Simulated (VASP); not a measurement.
Calculation: PBE GGA, VASP's PBE PAW potentials (set 64) (plane waves; VASP).

Input for VASP

**INCAR**
```
ALGO = Fast
EDIFF = 1E-6
ENCUT = 400
GGA = PE
ISMEAR = 0
ISPIN = 2
ISYM = 0
LASPH = .True.
LCHARG = .False.
LHYPERFINE = .True.
LORBIT = 11
LREAL = Auto
LWAVE = .True.
MAGMOM = 63*0.0317
NELECT = 252.0
NELM = 100
NELMIN = 4
NUPDOWN = 2
PREC = Normal
SIGMA = 0.05
SYSTEM = Mg31O32
```

KPOINTS:
```
kpoints
0
Gamma
 1 1 1
```

**POSCAR**
```
Mg31O32
16.9739180
  0.5000000009   0.0000000000   0.0000000000
  0.0000000000   0.5000000009   0.0000000000
  0.0000000000   0.0000000000   0.5000000009
Mg O
31 32
Direct
  0.4999239206   0.9997464067   0.9999404147
  0.7492384605   0.2504262331   0.0005031174
  0.7494168705   0.9997983064   0.2507068525
  0.9998817914   0.9998571308   0.0001546283
  0.2503212368   0.2501598925   0.0003864804
  0.4996983541   0.4997036194   0.0004054382
  0.7492927941   0.7492822630   0.0002189012
  0.2503322702   0.9994816261   0.2505416610
  0.4996652723   0.2550625967   0.2560311290
  0.7436025168   0.4996228170   0.2566289000
  0.4999072691   0.9993353373   0.5000756895
  0.7442176491   0.2552076797   0.5005692381
  0.7493640972   0.9997743538   0.7496814788
  0.9996468499   0.4999157877   0.0004425620
  0.2503423067   0.7492586810   0.9999548284
  0.9996862926   0.2503506792   0.2509286230
  0.2553594548   0.4995022956   0.2559641239
  0.4998394528   0.7439711208   0.2555829535
  0.0000375845   0.9996098646   0.5000928440
  0.2555028429   0.2550485010   0.5002267128
  0.7442768055   0.7439991584   0.5002484991
  0.2504924697   0.9995671932   0.7494771659
  0.4997363095   0.2554463474   0.7445742988
  0.7441807431   0.4998397763   0.7448588524
  0.9997139046   0.7491259438   0.2506070854
  0.9998760847   0.4996706426   0.5004815195
  0.2558089165   0.7435161095   0.5000349338
  0.9998408724   0.2502608882   0.7498083572
  0.2552588055   0.4995944050   0.7448989987
  0.4998434748   0.7437416415   0.7442469983
  0.9999396627   0.7492807854   0.7494973589
  0.7490517134   0.2504619770   0.2512369195
  0.9996516571   0.4997483401   0.2489771766
  0.9999675238   0.2481955360   0.5004264137
  0.2504873269   0.2502064267   0.2508999979
  0.4996036854   0.4996941073   0.2370074228
  0.7490151629   0.7489606372   0.2508790701
  0.9998393869   0.9997067210   0.2499537618
  0.4997447425   0.2359162231   0.5002560455
  0.7632206530   0.4996737557   0.5007310297
  0.0000048857   0.7509914901   0.5001219261
  0.7491420242   0.2503755052   0.7497205578
  0.9998215486   0.4997374208   0.7518668974
  0.9997499964   0.2497164172   0.0003501881
  0.2505699547   0.7488741788   0.2506825392
  0.4998635152   0.9995980078   0.2485306988
  0.2364729035   0.4994254751   0.5003131090
  0.4999854758   0.7629531063   0.4998839357
  0.7515123992   0.9995780943   0.5002723550
  0.2505653769   0.2502340846   0.7497029439
  0.4997462337   0.4996148204   0.7638998869
  0.7491699899   0.7490818598   0.7494347516
  0.9999713461   0.9997535246   0.7503246933
  0.4997695753   0.2483184464   0.0003203788
  0.7511168858   0.4998077879   0.0005233526
  0.9997747028   0.7500443860   0.0000358724
  0.2485417770   0.9994177993   0.5000250173
  0.2505867484   0.7489584054   0.7492687474
  0.4998912529   0.9995459816   0.7514882964
  0.2482262489   0.4997191001   0.0003618688
  0.4998535512   0.7511311315   0.9999992933
  0.7500670077   0.9998615980   0.0001734797
  0.2497074126   0.9996505710   0.0000277286
```

POTCAR, in this order: Mg O (PBE.64 set). Program: vasp_gam. Read from the step before: WAVECAR.

What will the output report for the largest plane-wave count and the FFT grid (NGX, NGY, NGZ)?

The largest plane-wave count comes out as 5534 and the FFT grid (NGX, NGY, NGZ) is 42 × 42 × 42.

The cell is a supercell with a defect, built from MgO (rock salt): vac_Mg, charge +2.
